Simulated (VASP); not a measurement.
These are PBE GGA, VASP's PBE PAW potentials (set 64) (plane waves; VASP) values and carry that method's errors.

Input for VASP

File POSCAR:
```
LaScO3
1.0
  5.6642450000   0.0000000000   0.0000000000
  0.0000000000   7.9078060000   0.0000000000
  0.0000000000   0.0000000000   5.5486190000
La Sc O
4 4 12
Cart
  5.4115063881   1.9769515000   0.0635871737
  0.2527386119   5.9308545000   5.4850318263
  3.0848611119   5.9308545000   2.8378966737
  2.5793838881   1.9769515000   2.7107223263
  2.8321225000   0.0000000000   0.0000000000
  0.0000000000   0.0000000000   2.7743095000
  0.0000000000   3.9539030000   2.7743095000
  2.8321225000   3.9539030000   0.0000000000
  3.0234040536   1.9769515000   4.9908718181
  2.6408409463   5.9308545000   0.5577471819
  5.4729634464   5.9308545000   2.2165623181
  0.1912815537   1.9769515000   3.3320566819
  1.6782025086   7.4845802229   3.9041193008
  3.9860424914   0.4232257771   1.6444996992
  1.1539199914   0.4232257771   1.1298098008
  4.5103250086   7.4845802229   4.4188091992
  4.5103250086   4.3771287771   4.4188091992
  1.1539199914   3.5306772229   1.1298098008
  3.9860424914   3.5306772229   1.6444996992
  1.6782025086   4.3771287771   3.9041193008
```

**KPOINTS**
```
Automatic mesh
0
Gamma
4 3 4
0 0 0
```

### INCAR
```
! general
SYSTEM  = LaScO3
PREC    = Accurate
ENCUT   = 600   ! plane-wave cut-off (eV)
LREAL   = Auto   ! projection in real space or not
LASPH   = .TRUE.   ! aspherical one-centre terms

! electronic loop
EDIFF   = 1E-6   ! SCF stop (eV)
NELM    = 100   ! most electronic steps
ALGO    = Normal   ! blocked Davidson
LMAXMIX = 6

! smearing
ISMEAR  = 0   ! Gaussian
SIGMA   = 0.01   ! width (eV)

! functional
GGA     = PE   ! PBE

! ions
ISIF    = 2

! output
LWAVE   = .FALSE.
LCHARG  = .FALSE.
```

POTCAR, in this order: La Sc_sv O (PBE.64 set). Program: vasp_std.

Output

### OSZICAR
```
       N       E                     dE             d eps       ncg     rms          rms(c)
DAV:   1     0.331252553383E+04    0.33125E+04   -0.65454E+04  3720   0.286E+03
DAV:   2     0.103613701343E+04   -0.22764E+04   -0.21557E+04  4312   0.849E+02
DAV:   3     0.238431831387E+03   -0.79771E+03   -0.73592E+03  5496   0.434E+02
DAV:   4    -0.945968429057E+02   -0.33303E+03   -0.32016E+03  5784   0.213E+02
DAV:   5    -0.195168523702E+03   -0.10057E+03   -0.99594E+02  6616   0.969E+01    0.408E+01
DAV:   6    -0.171308362771E+03    0.23860E+02   -0.15586E+02  5608   0.658E+01    0.175E+01
DAV:   7    -0.173934841594E+03   -0.26265E+01   -0.37269E+01  6624   0.296E+01    0.990E+00
DAV:   8    -0.176665250510E+03   -0.27304E+01   -0.44146E+01  6200   0.283E+01    0.122E+01
DAV:   9    -0.173481158497E+03    0.31841E+01   -0.20840E+01  5872   0.202E+01    0.867E-01
DAV:  10    -0.173629897732E+03   -0.14874E+00   -0.13298E+00  6464   0.750E+00    0.985E-01
DAV:  11    -0.173639962297E+03   -0.10065E-01   -0.22309E-01  6912   0.259E+00    0.429E-01
DAV:  12    -0.173646769485E+03   -0.68072E-02   -0.48079E-02  6792   0.134E+00    0.488E-01
DAV:  13    -0.173643772091E+03    0.29974E-02   -0.32824E-02  6680   0.100E+00    0.520E-02
DAV:  14    -0.173644312381E+03   -0.54029E-03   -0.51293E-03  6824   0.453E-01    0.565E-02
DAV:  15    -0.173644347571E+03   -0.35190E-04   -0.17247E-03  6616   0.259E-01    0.160E-02
DAV:  16    -0.173644396339E+03   -0.48768E-04   -0.48426E-04  6904   0.113E-01    0.168E-02
DAV:  17    -0.173644403282E+03   -0.69425E-05   -0.16060E-04  6856   0.747E-02    0.439E-03
DAV:  18    -0.173644407948E+03   -0.46667E-05   -0.37448E-05  4864   0.317E-02    0.239E-03
DAV:  19    -0.173644408989E+03   -0.10407E-05   -0.12231E-05  3904   0.194E-02    0.321E-03
DAV:  20    -0.173644409434E+03   -0.44532E-06   -0.45180E-06  3568   0.167E-02
   1 F= -.17364441E+03 E0= -.17364441E+03  d E =-.699012E-39
```

**OUTCAR**
```
------------------------ aborting loop because EDIFF is reached ----------------------------------------
  FORCE on cell =-STRESS in cart. coord.  units (eV):
  Direction    XX          YY          ZZ          XY          YZ          ZX
  --------------------------------------------------------------------------------------
  Total       25.5244307     24.9184541     26.4252576      0.0000000      0.0000000     -0.0000000
  in kB      164.5446273    160.6381661    170.3518563      0.0000000      0.0000000     -0.0000000
  external PRESSURE =     165.1782166 kB  Pullay stress =       0.0000000 kB
  volume of cell :      248.53
      direct lattice vectors                 reciprocal lattice vectors
     5.664245000  0.000000000  0.000000000     0.176546036  0.000000000  0.000000000
     0.000000000  7.907806000  0.000000000     0.000000000  0.126457326  0.000000000
     0.000000000  0.000000000  5.548619000     0.000000000  0.000000000  0.180225025
  FREE ENERGIE OF THE ION-ELECTRON SYSTEM (eV)
  ---------------------------------------------------
  free  energy   TOTEN  =      -173.6444094344 eV

  energy  without entropy=     -173.6444094344  energy(sigma->0) =     -173.64440943
```
(Selected blocks of OUTCAR.)

The structure comes from a computed database's LaScO3 entry; how it stands against other phases isn't given here. The cell was not relaxed at this level. The run is one of a series of settings (ENCUT = 600 against the base run), some of them coarse on purpose.
